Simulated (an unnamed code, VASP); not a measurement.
# Al3GaAs4 in two plane-wave programs, part 2 of 3

One calculation is typed for both programs; each brings its own data sets. How far apart do they land? The cell is generated by rule, not measured, and may not be a known phase. The cell is taken from a series of runs on this material, whose earlier steps may have relaxed, scaled, displaced or heated it; both programs get it as it stands.

VASP 6.6.1 and the unnamed code.

So far: The structure; the unnamed code: relaxation of cell and atoms, LDA, pair 1.

## 3. VASP: relaxation of cell and atoms, LDA, pair 1

Level of this step: LDA; plane waves and PAW (Al, Ga_d, As); invented cell (VASP).

The same cell, functional (in two slightly different forms) and mesh now go to VASP, with its own data sets.

Lines of VASP's logs that name or quote its potential files are left out.

INCAR reads:

```
SYSTEM = Al3GaAs4
PREC = Accurate
ENCUT = 500
EDIFF = 1E-07
NELM = 120
ISMEAR = 0
SIGMA = 0.01
LREAL = .FALSE.
ALGO = Normal
GGA = CA
NBANDS = 29
LORBIT = 11
LWAVE = .FALSE.
LCHARG = .FALSE.
ISIF = 3
IBRION = 2
NSW = 80
EDIFFG = -0.005
LASPH = .TRUE.
GGA_COMPAT = .FALSE.
NELMIN = 4
EFERMI = MIDGAP
KPAR = 2
```

POSCAR reads:

```
Al3GaAs4
1.0
    5.6233470000      0.0000000000      0.0000000000
    0.0000000000      5.6233470000      0.0000000000
    0.0000000000      0.0000000000      5.6233470000
Al Ga As
3 1 4
Direct
    0.0000000000      0.0000000000      0.0000000000
    0.4999999111      0.4999999111      0.0000000000
    0.4999999111      0.0000000000      0.4999999111
    0.0000000000      0.4999999111      0.4999999111
    0.2499705247      0.2500293864      0.2500293864
    0.7500294753      0.7499706136      0.2500293864
    0.7500294753      0.2500293864      0.7499706136
    0.2499705247      0.7499706136      0.7499706136
```

KPOINTS reads:

```
Automatic mesh
0
Gamma
6 6 6
0 0 0
```

PAW data sets: Al, Ga_d and As (LDA family, release 64).

Launch:

```sh
mpirun -np 2 vasp_std
```

Numbers of over 12 decimals in the logs are rounded to 6 here.

Log:

```text
[banner, memory and clock lines left out]
running    2 mpi-ranks, on    1 nodes
 distrk:  each k-point on    1 cores,    2 groups
 distr:  one band on    1 cores,    1 groups

 POSCAR found type information on POSCAR AlGaAs
 POSCAR found :  3 types and       8 ions
 LDA part: xc-table for (Slater(with rela. corr.)+CA(PZ))
 , standard interpolation
 POSCAR, INCAR and KPOINTS ok, starting setup
 FFT: planning ... GRIDC
 FFT: planning ... GRID_SOFT
 FFT: planning ... GRID
 WAVECAR not read
 entering main loop
       N       E                     dE             d eps       ncg     rms          rms(c)
DAV:   1     0.236641977851E+03    0.23664E+03   -0.16422E+04  1160   0.136E+03
DAV:   2    -0.101865091567E+02   -0.24683E+03   -0.23565E+03  1311   0.306E+02
DAV:   3    -0.410773166170E+02   -0.30891E+02   -0.30047E+02  1388   0.987E+01
DAV:   4    -0.423403315936E+02   -0.12630E+01   -0.12585E+01  1497   0.207E+01
DAV:   5    -0.423664402285E+02   -0.26109E-01   -0.26092E-01  1472   0.292E+00    0.670E+00
DAV:   6    -0.413871490504E+02    0.97929E+00   -0.14098E+00  1767   0.103E+01    0.381E+00
DAV:   7    -0.411735309127E+02    0.21362E+00   -0.78983E-01  1377   0.334E+00    0.114E+00
DAV:   8    -0.411610477092E+02    0.12483E-01   -0.58657E-02  1421   0.218E+00    0.234E-01
DAV:   9    -0.411607958265E+02    0.25188E-03   -0.46002E-03  1708   0.819E-01    0.986E-02
DAV:  10    -0.411608091094E+02   -0.13283E-04   -0.35016E-04  1344   0.104E-01    0.489E-02
DAV:  11    -0.411608325214E+02   -0.23412E-04   -0.62293E-05  1686   0.632E-02    0.136E-02
DAV:  12    -0.411608316894E+02    0.83201E-06   -0.71687E-06  1359   0.189E-02    0.958E-03
DAV:  13    -0.411608318402E+02   -0.15083E-06   -0.72510E-07  1649   0.481E-03    0.243E-03
DAV:  14    -0.411608317845E+02    0.55697E-07   -0.98424E-08   855   0.383E-03
   1 F= -.41160832E+02 E0= -.41160832E+02  d E =-.411608E+02
 curvature:   0.00 expect dE= 0.000E+00 dE for cont linesearch  0.000E+00
 trial: gam= 0.00000 g(F)=  0.275E-06 g(S)=  0.270E-02 ort = 0.000E+00 (trialstep = 0.100E+01)
 search vector abs. value=  0.270E-02
 bond charge predicted
       N       E                     dE             d eps       ncg     rms          rms(c)
DAV:   1    -0.411707711446E+02   -0.99393E-02   -0.14652E-01  1702   0.418E+00    0.530E-01
DAV:   2    -0.411635810584E+02    0.71901E-02   -0.16786E-02  1692   0.173E+00    0.247E-01
DAV:   3    -0.411616744833E+02    0.19066E-02   -0.36022E-03  1697   0.596E-01    0.543E-02
DAV:   4    -0.411615164579E+02    0.15803E-03   -0.33898E-04  1466   0.170E-01    0.271E-02
DAV:   5    -0.411614874641E+02    0.28994E-04   -0.24512E-05  1577   0.428E-02    0.108E-02
DAV:   6    -0.411614864399E+02    0.10242E-05   -0.83645E-06  1674   0.305E-02    0.294E-03
DAV:   7    -0.411614862881E+02    0.15182E-06   -0.13188E-06  1497   0.127E-02    0.964E-04
DAV:   8    -0.411614862789E+02    0.92036E-08   -0.60737E-08   745   0.226E-03
   2 F= -.41161486E+02 E0= -.41161486E+02  d E =-.654494E-03
 trial-energy change:   -0.000654  1 .order   -0.000651   -0.002700    0.001397
 step:   0.6590(harm=  0.6590)  dis= 0.00002  next Energy=   -41.161721 (dE=-0.890E-03)
 bond charge predicted
       N       E                     dE             d eps       ncg     rms          rms(c)
DAV:   1    -0.411628069464E+02   -0.13207E-02   -0.16962E-02  1710   0.141E+00    0.181E-01
DAV:   2    -0.411619663930E+02    0.84055E-03   -0.19802E-03  1708   0.611E-01    0.839E-02
DAV:   3    -0.411617463041E+02    0.22009E-03   -0.40653E-04  1697   0.198E-01    0.190E-02
DAV:   4    -0.411617277271E+02    0.18577E-04   -0.38982E-05  1474   0.561E-02    0.927E-03
DAV:   5    -0.411617243701E+02    0.33570E-05   -0.27894E-06  1572   0.142E-02    0.367E-03
DAV:   6    -0.411617242381E+02    0.13206E-06   -0.80114E-07  1204   0.921E-03    0.995E-04
DAV:   7    -0.411617242261E+02    0.11985E-07   -0.89517E-08   720   0.382E-03
   3 F= -.41161724E+02 E0= -.41161724E+02  d E =-.892442E-03
 curvature:  -0.33 expect dE=-0.348E-08 dE for cont linesearch -0.183E-08
 trial: gam= 0.00000 g(F)=  0.490E-08 g(S)=  0.565E-08 ort =-0.387E-05 (trialstep = 0.932E+00)
 search vector abs. value=  0.107E-07
 reached required accuracy - stopping structural energy minimisation
```

From OUTCAR (step 3):

```text
ion  position               nearest neighbor table
   1  0.000  0.000  0.000-   5 2.44   6 2.44   7 2.44   8 2.44
   2  0.500  0.500  0.000-   5 2.44   8 2.44   7 2.44   6 2.44
   3  0.500  0.000  0.500-   5 2.44   8 2.44   6 2.44   7 2.44
   4  0.000  0.500  0.500-   5 2.43   6 2.43   7 2.43   8 2.43
   5  0.250  0.250  0.250-   4 2.43   2 2.44   3 2.44   1 2.44
   6  0.750  0.750  0.250-   4 2.43   1 2.44   3 2.44   2 2.44
   7  0.750  0.250  0.750-   4 2.43   1 2.44   2 2.44   3 2.44
   8  0.250  0.750  0.750-   4 2.43   1 2.44   3 2.44   2 2.44

  LATTYP: Found a simple cubic cell.
 ALAT       =     5.6233470000

 Subroutine GETGRP returns: Found 24 space group operations
 (whereof  8 operations were pure point group operations)

The static configuration has the point symmetry D_2d.
 The point group associated with its full space group is T_d .

 Found     20 irreducible k-points:

   k-points           NKPTS =     20   k-points in BZ     NKDIM =     20   number of bands    NBANDS=     29

   dimension x,y,z NGX =    42 NGY =   42 NGZ =   42
   dimension x,y,z NGXF=    84 NGYF=   84 NGZF=   84

   ENCUT  =  500.0 eV  36.75 Ry    6.06 a.u.  10.25 10.25 10.25*2*pi/ulx,y,z

   NELECT =      42.0000    total number of electrons

 k-points in reciprocal lattice and weights: Automatic mesh
   0.00000000  0.00000000  0.00000000       0.005
   0.16666667  0.00000000  0.00000000       0.028
   0.33333333  0.00000000  0.00000000       0.028
   0.50000000  0.00000000  0.00000000       0.014
   0.16666667  0.16666667  0.00000000       0.056
   0.33333333  0.16666667  0.00000000       0.111
   0.50000000  0.16666667  0.00000000       0.056
   0.33333333  0.33333333  0.00000000       0.056
   0.50000000  0.33333333  0.00000000       0.056
[...]
0.50000000  0.50000000  0.33333333       0.028
   0.50000000  0.50000000  0.50000000       0.005

 average (electrostatic) potential at core
       1 -74.3088       2 -74.3088       3 -74.3088       4 -67.1457       5 -53.0722
       6 -53.0722       7 -53.0722       8 -53.0722

 E-fermi :   4.4343

 k-point     1 :       0.0000    0.0000    0.0000
  band No.  band energies     occupation
    ...
     17       1.5882      2.00000
     18       1.5882      2.00000
     19       3.8993      2.00000
     20       3.8993      2.00000
     21       3.8993      2.00000
     22       5.1474      0.00000
     23       5.2417      0.00000
     24       5.2417      0.00000
     25       5.2417      0.00000
     26       5.8778      0.00000
    ...

 k-point     2 :       0.1667    0.0000    0.0000
  band No.  band energies     occupation
    ...
     17       1.6755      2.00000
     18       1.6755      2.00000
     19       3.0261      2.00000
     20       3.6326      2.00000
     21       3.6326      2.00000
     22       5.3042      0.00000
     23       5.7609      0.00000
     24       5.7609      0.00000
     25       5.8284      0.00000
     26       6.4508      0.00000
    ...

 k-point     3 :       0.3333    0.0000    0.0000
  band No.  band energies     occupation
    ...
     17       1.7408      2.00000
     18       1.9751      2.00000
     19       1.9751      2.00000
     20       3.0551      2.00000
     21       3.0551      2.00000
     22       5.6660      0.00000
     23       6.6200      0.00000
     24       6.9673      0.00000
     25       7.0232      0.00000
     26       7.0232      0.00000
    ...

  Total       -0.0005591     -0.0005591     -0.0005591     -0.0000000     -0.0000000     -0.0000000
  in kB       -0.0050142     -0.0050142     -0.0050142     -0.0000000     -0.0000000     -0.0000000
  external PRESSURE =      -0.0050142 kB  Pullay stress =       0.0000000 kB

  energy-cutoff  :      500.00
  volume of cell :      178.64
      direct lattice vectors                 reciprocal lattice vectors
     5.631979974 -0.000000000  0.000000000     0.177557450  0.000000000 -0.000000000
    -0.000000000  5.631979974  0.000000000     0.000000000  0.177557450 -0.000000000
     0.000000000  0.000000000  5.631979974    -0.000000000 -0.000000000  0.177557450

 POSITION                                       TOTAL-FORCE (eV/Angst)
 -----------------------------------------------------------------------------------
      0.00000     -0.00000      0.00000        -0.000000      0.000000     -0.000000
      2.81599      2.81599      0.00000        -0.000000     -0.000000     -0.000000
      2.81599      0.00000      2.81599         0.000000      0.000000     -0.000000
     -0.00000      2.81599      2.81599         0.000000      0.000000     -0.000000
      1.40781      1.40818      1.40818        -0.000092      0.000092      0.000092
      4.22417      4.22380      1.40818         0.000092     -0.000092      0.000092
      4.22417      1.40818      4.22380         0.000092      0.000092     -0.000092
      1.40781      4.22380      4.22380        -0.000092     -0.000092     -0.000092
 -----------------------------------------------------------------------------------
    total drift:                               -0.000040     -0.000044     -0.000059

  FREE ENERGIE OF THE ION-ELECTRON SYSTEM (eV)
  ---------------------------------------------------
  free  energy   TOTEN  =       -41.1617242261 eV

  energy  without entropy=      -41.1617242261  energy(sigma->0) =      -41.16172423

 reached required accuracy - stopping structural energy minimisation

 total charge
# of ion       s       p       d       tot
------------------------------------------
    1        0.413   0.382   0.000   0.795
    2        0.413   0.382   0.000   0.795
    3        0.413   0.382   0.000   0.795
    4        0.889   0.808   9.997  11.694
    5        1.205   1.676   0.027   2.908
    6        1.205   1.676   0.027   2.908
    7        1.205   1.676   0.027   2.908
    8        1.205   1.676   0.027   2.908
--------------------------------------------------
tot          6.950   8.658  10.104  25.712

[... 3 further parts left out ...]
```

CONTCAR:

```
Al3GaAs4
   1.00000000000000
     5.6319799738829088   -0.0000000000000000    0.0000000000000000
    -0.0000000000000000    5.6319799738829088    0.0000000000000000
     0.0000000000000000    0.0000000000000000    5.6319799738829088
  Al              Ga              As
     3     1     4
Direct
     0.0000000000000000    0.0000000000000000    0.0000000000000000
     0.4999999110999980    0.4999999110999980    0.0000000000000000
     0.4999999110999980    0.0000000000000000    0.4999999110999980
     0.0000000000000000    0.4999999110999980    0.4999999110999980
     0.2499666226991814    0.2500332884008166    0.2500332884008166
     0.7500333773008186    0.7499667115991834    0.2500332884008166
     0.7500333773008186    0.2500332884008166    0.7499667115991834
     0.2499666226991814    0.7499667115991834    0.7499667115991834
```

The run keeps the 24 symmetry operations of its start, so it cannot find a distortion of lower symmetry.

## 4. Side by side

Known differences besides the potentials themselves: the two LDA forms differ slightly; fixed occupations in the unnamed code, narrow Gaussian smearing in VASP; the data sets hold 82 valence electrons in the unnamed code (on its PAW soft_1 files) and 42 in VASP; the cutoff is 420 eV in the unnamed code and 500 eV in VASP; VASP's log shows a relativistic correction to its local exchange, the unnamed code's none; the unnamed code adds a Pulay correction to the stress that steers its cell, VASP none. Total energies have different zeros and are not compared.

Both answers:

| quantity | unnamed code | VASP | difference |
| --- | --- | --- | --- |
| volume (Å³) | 177.82 | 178.64 | -0.46 % |
| edge a after relaxation, in the typed setting (Å) | 5.623 | 5.632 | -0.15 % |

## 5. The unnamed code: relaxation of cell and atoms, LDA, pair 2

The relaxed volume is the usual yardstick between codes: in a stiff, nearly cubic crystal its relative difference is about their pressure difference at one cell divided by the bulk modulus.

The cell is taken from a series of runs on this material, whose earlier steps may have relaxed, scaled, displaced or heated it; both programs get it as it stands.

input.yaml reads:

```yaml
crystal:
  lattice:
    - [5.6102123829, 0.0, 0.0]
    - [0.0, 5.6102123829, 0.0]
    - [0.0, 0.0, 5.6102123829]
  atoms:
    - { symbol: Al, position: [0.0, 0.0, 0.0] }
    - { symbol: Ga, position: [0.5, 0.5, 0.0] }
    - { symbol: Ga, position: [0.5, 0.0, 0.5] }
    - { symbol: Ga, position: [0.0, 0.5, 0.5] }
    - { symbol: As, position: [0.2501877022, 0.2501877022, 0.2501877022] }
    - { symbol: As, position: [0.7498122978, 0.7498122978, 0.2501877022] }
    - { symbol: As, position: [0.7498122978, 0.2501877022, 0.7498122978] }
    - { symbol: As, position: [0.2501877022, 0.7498122978, 0.7498122978] }
kpoints:
  mp_grid: { grid: [6, 6, 6] }
hamiltonian:
  xc: lda
  pseudopotentials: { kind: paw, paw: { folder: soft_1 }, xc_functional: pbe }
scf:
  occupations: { method: fixed }
output:
  forces: true
  stress: true
  eigenvalues: true
relax:
  adjacent_minimum: "off"
  f_tol: 0.001
  max_steps: 60
  cell: { stress_tol: 0.01 }
```

Launch:

```sh
dft run input.yaml --threads 4 --pin off --max-ram 16384MiB --backend cpu --events-out ev --progress --plain --runs-dir out
```

Log:

```text
[...]
Crystal: 8 atoms, lattice volume = 176.579 Å³
Basis set: ecut = 420 eV, 3407 PW (Γ)
Bands: 62, of which v1, the nominal top of the filled ones, is band 51 counted from 1 (50 counted from 0)
Symmetry: 24 space group operations
[...]
k-points: 20 of 216 (time reversal used)
[...]
atoms:
    - { symbol: Al, position: [0.0, 0.0, 0.0] }
    - { symbol: Ga, position: [0.5, 0.5, 0.0] }
    - { symbol: Ga, position: [0.5, 0.0, 0.5] }
    - { symbol: Ga, position: [0.0, 0.5, 0.5] }
    - { symbol: As, position: [0.2501877022, 0.2501877022, 0.2501877022] }
    - { symbol: As, position: [0.7498122978, 0.7498122978, 0.2501877022] }
    - { symbol: As, position: [0.7498122978, 0.2501877022, 0.7498122978] }
    - { symbol: As, position: [0.2501877022, 0.7498122978, 0.7498122978] }
[key lines of the parts left out:]
SCF converged after 7 iterations
Free energy (F): -30731.387252 eV
Fermi energy:    7.464615 eV
P = ⅓ Tr σ = 0.0064 GPa (0.064 kbar)
```

Elapsed: 17 s, on 4 threads of Arm Neoverse V1, shared host; peak memory 0.59 GiB.

## 6. VASP: relaxation of cell and atoms, LDA, pair 2

The same cell, functional (in two slightly different forms) and mesh now go to VASP, with its own data sets.

INCAR, as its differences from that of step 3:

```diff
@@ -1,2 +1,2 @@
-SYSTEM = Al3GaAs4
+SYSTEM = AlGa3As4
 PREC = Accurate
@@ -10,3 +10,3 @@
 GGA = CA
-NBANDS = 29
+NBANDS = 39
 LORBIT = 11
```

POSCAR reads:

```
AlGa3As4
1.0
    5.6102120000      0.0000000000      0.0000000000
    0.0000000000      5.6102120000      0.0000000000
    0.0000000000      0.0000000000      5.6102120000
Al Ga As
1 3 4
Direct
    0.0000000000      0.0000000000      0.0000000000
    0.5000000000      0.5000000000      0.0000000000
    0.5000000000      0.0000000000      0.5000000000
    0.0000000000      0.5000000000      0.5000000000
    0.2501876934      0.2501876934      0.2501876934
    0.7498123066      0.7498123066      0.2501876934
    0.7498123066      0.2501876934      0.7498123066
    0.2501876934      0.7498123066      0.7498123066
```

KPOINTS is that of step 3.

Launch:

```sh
mpirun -np 2 vasp_std
```

Log:

```text
[... set-up lines as in an earlier step ...]
 entering main loop
       N       E                     dE             d eps       ncg     rms          rms(c)
DAV:   1     0.497163774642E+03    0.49716E+03   -0.26702E+04  1660   0.199E+03
DAV:   2     0.341431545105E+02   -0.46302E+03   -0.44262E+03  1734   0.541E+02
DAV:   3    -0.363330704397E+02   -0.70476E+02   -0.68358E+02  1773   0.153E+02
DAV:   4    -0.403512859036E+02   -0.40182E+01   -0.39905E+01  1980   0.376E+01
[...]
DAV:  13    -0.394120672115E+02   -0.12896E-06   -0.19887E-06  2283   0.160E-02    0.272E-03
DAV:  14    -0.394120670551E+02    0.15641E-06   -0.36571E-07  1573   0.561E-03    0.732E-04
DAV:  15    -0.394120670487E+02    0.63428E-08   -0.82651E-08  1053   0.148E-03
   1 F= -.39412067E+02 E0= -.39412067E+02  d E =-.394121E+02
[...]
N       E                     dE             d eps       ncg     rms          rms(c)
DAV:   1    -0.394332536350E+02   -0.21187E-01   -0.30301E-01  2153   0.678E+00    0.818E-01
[...]
DAV:   7    -0.394127054508E+02    0.22965E-08   -0.12700E-06  2195   0.982E-03    0.206E-03
DAV:   8    -0.394127054727E+02   -0.21826E-07   -0.10838E-07  1035   0.267E-03
   2 F= -.39412705E+02 E0= -.39412705E+02  d E =-.638424E-03
 trial-energy change:   -0.000638  1 .order   -0.000647   -0.002462    0.001169
 step:   0.6751(harm=  0.6781)  dis= 0.00003  next Energy=   -39.412896 (dE=-0.829E-03)
[...]
N       E                     dE             d eps       ncg     rms          rms(c)
DAV:   1    -0.394150784521E+02   -0.23730E-02   -0.31821E-02  2176   0.217E+00    0.267E-01
DAV:   2    -0.394134055479E+02    0.16729E-02   -0.42791E-03  2274   0.898E-01    0.125E-01
DAV:   3    -0.394129468144E+02    0.45873E-03   -0.70076E-04  2208   0.311E-01    0.250E-02
DAV:   4    -0.394129069866E+02    0.39828E-04   -0.10303E-04  1987   0.998E-02    0.860E-03
DAV:   5    -0.394129027337E+02    0.42528E-05   -0.65599E-06  2060   0.232E-02    0.183E-03
DAV:   6    -0.394129023463E+02    0.38747E-06   -0.21812E-06  1903   0.171E-02    0.114E-03
DAV:   7    -0.394129023472E+02   -0.91768E-09   -0.10680E-07  1142   0.289E-03
   3 F= -.39412902E+02 E0= -.39412902E+02  d E =-.835298E-03
[...]
reached required accuracy - stopping structural energy minimisation
```

Parts of OUTCAR (step 6):

```text
  Total       -0.0075761     -0.0075761     -0.0075761      0.0000000     -0.0000000     -0.0000000
  in kB       -0.0684326     -0.0684326     -0.0684326      0.0000000     -0.0000000     -0.0000000
  external PRESSURE =      -0.0684326 kB  Pullay stress =       0.0000000 kB

 POSITION                                       TOTAL-FORCE (eV/Angst)
 -----------------------------------------------------------------------------------
      0.00000      0.00000      0.00000        -0.000000     -0.000000      0.000000
      2.80932      2.80932      0.00000        -0.000000      0.000000      0.000000
      2.80932      0.00000      2.80932        -0.000000     -0.000000      0.000000
      0.00000      2.80932      2.80932        -0.000000      0.000000      0.000000
      1.40574      1.40574      1.40574         0.000326      0.000326      0.000326
      4.21289      4.21289      1.40574        -0.000326     -0.000326      0.000326
      4.21289      1.40574      4.21289        -0.000326      0.000326     -0.000326
      1.40574      4.21289      4.21289         0.000326     -0.000326     -0.000326
 -----------------------------------------------------------------------------------
    total drift:                                0.000000      0.000000     -0.000000

  FREE ENERGIE OF THE ION-ELECTRON SYSTEM (eV)
  ---------------------------------------------------
  free  energy   TOTEN  =       -39.4129023472 eV

  energy  without entropy=      -39.4129023472  energy(sigma->0) =      -39.41290235

[... 1 part as in an earlier step ...]

[... 3 further parts left out ...]
[key lines of the parts left out:]
E-fermi :   4.3729
```

## 7. Differences

What differs besides the data sets and the points named for the pairs above, as far as they apply: the data sets hold 102 valence electrons in the unnamed code (on its PAW soft_1 files) and 62 in VASP. Total energies have different zeros and are not compared.

Both answers:

| quantity | unnamed code | VASP | difference |
| --- | --- | --- | --- |
| volume (Å³) | 176.58 | 177.38 | -0.45 % |
| edge a after relaxation, in the typed setting (Å) | 5.610 | 5.619 | -0.15 % |

[end of part 2 of 3]

[Lines on the potential files, build, host, timing and source positions are cut from VASP's logs without a mark.]

[Logs are printed without paths, hosts, clocks, repeated set-up lines and the standing remarks that a program may print on its own settings, such as how far it seeks lower states.]

[Hosts, paths, dates, database ids (printed as entryN), source tags and the programs' standing remarks are cut or masked in the printed files.]

[VASP runs that did not converge can be left out without a line of their own.]
